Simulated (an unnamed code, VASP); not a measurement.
# Si3Ge in two plane-wave programs, part 2 of 2

Wanted: the spread between two codes on one cell, functional and k mesh. The cell is invented: As first built, before any earlier steps moved the atoms (in the runner's words): ordered cell of the SiGe line on the Si structure. It may not be a known or stable phase. The cell is taken from a series of VASP runs on this material, whose earlier steps may have relaxed, scaled or displaced it; both programs get it as it stands.

VASP 6.6.1 and the unnamed code.

So far: Starting point; VASP: zone-centre phonons, LDA.

## 3. The unnamed code: zone-centre phonons, LDA

Level of this step: the unnamed code beside VASP: Kohn-Sham DFT, plane waves, LDA (unnamed code).

The unnamed code runs on its default PAW (the set named soft_2) files.

The same cell, functional (in two slightly different forms), mesh and smearing now go to the unnamed code, which takes its cutoff from its data sets.

input.yaml

```yaml
crystal:
  lattice:
    - [5.4477941127, 0.0, 0.0]
    - [0.0, 5.4505645746, 0.0]
    - [0.0, 0.0, 5.4505645746]
  atoms:
    - { symbol: Ge, position: [0.5, 0.0, 0.5] }
    - { symbol: Ge, position: [0.5, 0.5, 0.0] }
    - { symbol: Si, position: [0.245172787, 0.25, 0.25] }
    - { symbol: Si, position: [0.245172787, 0.75, 0.75] }
    - { symbol: Si, position: [0.0, 0.0, 0.0] }
    - { symbol: Si, position: [0.754827213, 0.25, 0.75] }
    - { symbol: Si, position: [0.0, 0.5, 0.5] }
    - { symbol: Si, position: [0.754827213, 0.75, 0.25] }
hamiltonian:
  xc: lda
  pseudopotentials: { kind: paw }
kpoints:
  mp_grid: { grid: [4, 4, 4] }
scf:
  occupations: { method: gaussian, width: 0.03 }
phonons:
  method: dfpt
  qpoints: [[0, 0, 0]]
```

Command:

```console
dft run input.yaml --threads 4 --pin off --max-ram 9216MiB --backend cpu --events-out ev --progress --plain --runs-dir out
```

Numbers of over 12 decimals in the logs are rounded to 6 here.

Log:

```text
Engine: dft, aarch64-unknown-linux-gnu
Pseudopotentials: kind: paw
Pseudopotential: Ge, paw, valence charge 14, recommended cutoff 420 eV (normal), Ge.paw
Pseudopotential: Si, paw, valence charge 4, recommended cutoff 420 eV (normal), Si.paw
Functional definition: SPW92
  exchange = slater_x
  correlation = pw_c
Crystal: 8 atoms, lattice volume = 161.847 Å³
Basis set: ecut = 420 eV, 3119 PW (Γ), exchange–correlation on 80×80×80 points (8 copies of the dense FFT grid, shifted against one another)
Bands: 34, of which v1, the nominal top of the filled ones, is band 26 counted from 1 (25 counted from 0)
Symmetry: 16 space group operations
k-points: 36 of 64 (irreducible under 1 space group operation, time reversal used)
Non-local potential: Ge, projectors of the file, l = 0: 2, l = 1: 2, l = 2: 3, l = 3: 1
Non-local potential: Si, projectors of the file, l = 0: 2, l = 1: 2, l = 2: 2
PAW form: soft (Blöchl's): semilocal exchange-correlation on the pseudo side does not see the compensation charge
PAW frozen core: Ge, regenerated for the run's functional, and the local potential with it (the file was generated under x = pbe(κ = 0.804, μ = 0.219515), c = pbe(β = 0.066725))
PAW frozen core: Si, regenerated for the run's functional, and the local potential with it (the file was generated under x = pbe(κ = 0.804, μ = 0.219515), c = pbe(β = 0.066725))
PAW one-centre angular grid: Ge, 590 points (default); XC on 64 Gauss nodes
PAW one-centre angular grid: Si, 110 points (default); XC on 64 Gauss nodes
Initial density: superposition of atomic densities (neutral atoms: chi_scale 0, normalization atom), corrected by the library's trained network
Initial wavefunctions: pseudopotential atomic-orbital guess
Functional: x = slater, c = lda
SCF iter   1: F=—  HF=-12083.258787 eV  |F-HF|=—  |Δ(HF+E_count)|=         —  Δρ=4.51e-3  dr2=2.50e-2  ethr=1.77e-3  ⟨swp⟩=6.8  Hψ=5686  notcnv=0  defer=1
preconditioner: auto → Resta (q_TF=auto, 2.258 Å⁻¹)  ε∞=5.2  [insulator: Δε(μ)=0.241 eV  Ē_g=8.041 eV  σ=0.030 eV  W_gap=1.00  n_scr=26 (ndim 8)  ℏωp=16.5 eV  f_vac=0.000  D(μ)=0.00/eV (n_scr^D=0)  ε∞_Penn≈5.2]
SCF iter   2: F=—  HF=-12083.252267 eV  |F-HF|=—  |Δ(HF+E_count)|=   6.52e-3  Δρ=2.61e-3  dr2=6.95e-3  ethr=4.81e-5  ⟨swp⟩=1.5  Hψ=1557  notcnv=0  defer=30
SCF iter   3: F=—  HF=-12083.251120 eV  |F-HF|=—  |Δ(HF+E_count)|=   1.15e-3  Δρ=7.33e-4  dr2=4.76e-4  ethr=1.34e-5  ⟨swp⟩=2.2  Hψ=2021  notcnv=0  defer=30
SCF iter   4: F=—  HF=-12083.250494 eV  |F-HF|=—  |Δ(HF+E_count)|=   6.26e-4  Δρ=2.80e-4  dr2=7.67e-5  ethr=9.15e-7  ⟨swp⟩=2.0  Hψ=2053  notcnv=0  defer=30
SCF iter   5: F=—  HF=-12083.250471 eV  |F-HF|=—  |Δ(HF+E_count)|=   2.30e-5  Δρ=1.24e-4  dr2=1.26e-5  ethr=1.47e-7  ⟨swp⟩=2.7  Hψ=1930  notcnv=0  defer=30
SCF iter   6: F=—  HF=-12083.250458 eV  |F-HF|=—  |Δ(HF+E_count)|=   1.26e-5  Δρ=4.27e-5  dr2=1.77e-6  ethr=2.42e-8  ⟨swp⟩=2.0  Hψ=1491  notcnv=0  defer=30
SCF iter   7: F=—  HF=-12083.250457 eV  |F-HF|=—  |Δ(HF+E_count)|=   1.10e-6  Δρ=8.92e-6  dr2=6.10e-8  ethr=3.40e-9  ⟨swp⟩=2.2  Hψ=2023  notcnv=0  defer=30
SCF iter   8: F=—  HF=-12083.250457 eV  |F-HF|=—  |Δ(HF+E_count)|=   4.75e-8  Δρ=3.84e-7  dr2=2.49e-10  ethr=1.17e-10  ⟨swp⟩=2.4  Hψ=2010  notcnv=0  defer=30
SCF iter   9: F=—  HF=-12083.250457 eV  |F-HF|=—  |Δ(HF+E_count)|=  3.64e-12  Δρ=2.73e-7  dr2=5.74e-11  ethr=1.00e-12  ⟨swp⟩=2.4  Hψ=2037  notcnv=0  defer=30
SCF iter  10: F=-12083.250457 eV  HF=-12083.250457 eV  |F-HF|=9.09e-12  |Δ(HF+E_count)|=  4.73e-11  Δρ=6.23e-8  dr2=3.73e-12  ethr=1.00e-12  ⟨swp⟩=9.2  Hψ=6204  notcnv=0
SCF 1 converged in 10 iterations: F = -12083.250457 eV  dr2 = 3.73e-12
  greatest PAW one-centre occupation: 0.998 electrons in one spin orbital (limit 2), on the Ge atom at site 1 (counted from 0), in its partial waves of l = 2
DFPT response loops at Γ: preconditioner auto → Resta (q_TF=auto, 2.258 Å⁻¹)  ε∞=16.6 (no band partly filled); β = 1.00, the filter's whole step (`scf.mixing.beta` (0.50) is not read by the response loops at its default; to damp them type it under 1.00, their step now; it binds the ground state too); Broyden in place of MSR1
SCF converged after 10 iterations
Free energy (F): -12083.250457 eV
Harris-Foulkes:  -12083.250457 eV  (|F-HF|=9.09e-12)
Internal energy: -12083.250457 eV  (E = F + TS)
E sigma→0 (E₀):  -12083.250457 eV
Fermi energy:    7.018725 eV
--- Per-component energies (eV) ---
  E_band       = -297.244775
  E_kinetic    = 469.299546
  E_local      = -5934.412240  (includes V_loc(G=0)·N_el)
  E_nonlocal   = 1007.097012
  E_hartree    = 2614.770578
  E_xc         = -480.617312
  E_vxc        = -414.843528  (∫ρ·V_xc dr)
  E_paw        = -6800.851021  (= ΣΔE_a)
  E_vpaw       = -653.927177  (= ΣTr[D̂ρ^β])
  E_aug_tail   = 0.000611  (compensation charges beyond the density's cutoff)
  E_ewald      = -2962.860268
  E_core_change = 4.322637  (= ΣΔE_core)
  E_smearing   = -0.000000  (= −TS)
  E_closure    = -0.000000  (closes the sum)
  Σ components = -12083.250457   (vs F -12083.250457, Δ=0.00e0)
--- Band table (eV; the first three rows and the last of 36) ---
  k-point 0: bands = [... 22 lower, 3.9680, 6.8490, 6.9083, 6.9083, 7.1263, 7.4060, 7.5825, 7.5825, ... 4 higher]
  k-point 1: bands = [... 22 lower, 4.1872, 5.3670, 6.0473, 6.0613, 7.3583, 8.2675, 8.6800, 8.8168, ... 4 higher]
  k-point 2: bands = [... 22 lower, 4.9247, 4.9247, 4.9337, 4.9337, 7.8964, 7.8964, 9.8752, 9.8752, ... 4 higher]
  k-point 35: bands = [... 22 lower, 5.6437, 5.6437, 5.7710, 5.7710, 7.8195, 7.8195, 8.2964, 8.2964, ... 4 higher]
--- Phonons (Γ-DFPT): 6 representative perturbations + reference, on 36 of 64 k-points (Σ response iterations 18) ---
  k mesh reduced under 1 symmetry operation, with k and −k counted as one. Each operation leaves every solved perturbation unchanged. A smaller set is not used because it would not reduce the number of displacements times k-points to solve
  ASR residual: 3.525e-5 → 0.000e0 eV/Å²; symmetrization residual: 1.830e-5 eV/Å²
  ASR residual per site (eV/Å²): 3.53e-5 3.53e-5 7.54e-6 7.54e-6 3.33e-6 7.54e-6 3.33e-6 7.54e-6
  Γ frequencies (cm⁻¹): 0.00 0.00 0.00 91.53 109.27 109.27 115.97 115.97 140.82 303.89 303.89 304.83 381.65 389.91 389.91 402.17 404.15 407.45 442.26 442.26 452.73 482.94 491.59 491.59
  non-analytic LO–TO correction: not included (Born effective charges unavailable; polar crystals: no LO–TO splitting at Γ)
--- Phonons (arbitrary-q DFPT): 1 explicit q-point ---
  q = [0, 0, 0] (of the zone-centre solve; hermiticity 2.71e-6, symmetrization 1.35e-6): 0.00 0.00 0.00 91.53 109.27 109.27 115.97 115.97 140.82 303.89 303.89 304.83 381.65 389.91 389.91 402.17 404.15 407.45 442.26 442.26 452.73 482.94 491.59 491.59
  sum rule: each row above includes the acoustic sum rule's correction from the zone centre's row sums; it moved no ω² by more than (0.36 cm⁻¹)²
```

The job ended after 44 s (4 threads of Arm Neoverse V2, shared host; peak memory 1 GiB; 2.6 min of CPU time).

## 4. Side by side

Known differences besides the potentials themselves: the two LDA forms differ slightly; the cutoff is 420 eV in the unnamed code and 500 eV in VASP; VASP's log shows a relativistic correction to its local exchange, the unnamed code's none; VASP uses finite displacements, the unnamed code perturbation theory. Total energies have different zeros and are not compared.

Compared:

| quantity | unnamed code | VASP | difference |
| --- | --- | --- | --- |
| optical mode 1 (cm⁻¹) | 91.5 | 90.9 | +0.66 % |
| optical mode 2 to 3 (cm⁻¹) | 109.3 | 109.0 | +0.25 % |
| optical mode 4 to 5 (cm⁻¹) | 116.0 | 115.7 | +0.20 % |
| optical mode 6 (cm⁻¹) | 140.8 | 140.8 | +0.02 % |
| optical mode 7 to 8 (cm⁻¹) | 303.9 | 304.4 | -0.16 % |
| optical mode 9 (cm⁻¹) | 304.8 | 305.2 | -0.11 % |
| optical mode 10 (cm⁻¹) | 381.6 | 382.4 | -0.21 % |
| optical mode 11 to 12 (cm⁻¹) | 389.9 | 390.6 | -0.19 % |
| optical mode 13 (cm⁻¹) | 402.2 | 402.6 | -0.12 % |
| optical mode 14 (cm⁻¹) | 404.1 | 404.4 | -0.06 % |
| optical mode 15 (cm⁻¹) | 407.4 | 407.6 | -0.03 % |
| optical mode 16 to 17 (cm⁻¹) | 442.3 | 442.7 | -0.10 % |
| optical mode 18 (cm⁻¹) | 452.7 | 453.3 | -0.12 % |
| optical mode 19 (cm⁻¹) | 482.9 | 482.9 | +0.00 % |
| optical mode 20 to 21 (cm⁻¹) | 491.6 | 491.6 | -0.01 % |

Modes are paired by rising frequency and degeneracy, not by their patterns, so a pair may still set unlike modes beside each other.

## 5. Summary of results

* r.m.s. difference of the optical zone-centre modes, each program's sorted by frequency (zone-centre phonons, LDA): 0.43 cm⁻¹
* difference in optical mode 1 (zone-centre phonons, LDA): +0.7 %

The r.m.s. difference of the optical zone-centre modes, each program's sorted by frequency is 0.43 cm⁻¹ (zone-centre phonons, LDA). Among the rows given in per cent, the largest difference of the zone-centre phonons, LDA pair is in optical mode 1, +0.7 %. How closely two codes agree says nothing of how well the functional describes the real material.

[Lines on the potential files, build, host, timing and source positions are cut from VASP's logs without a mark.]

[Logs are printed without paths, hosts, clocks, repeated set-up lines and the standing remarks that a program may print on its own settings, such as how far it seeks lower states.]

[Hosts, paths, dates, database ids (printed as entryN), source tags and the programs' standing remarks are cut or masked in the printed files.]
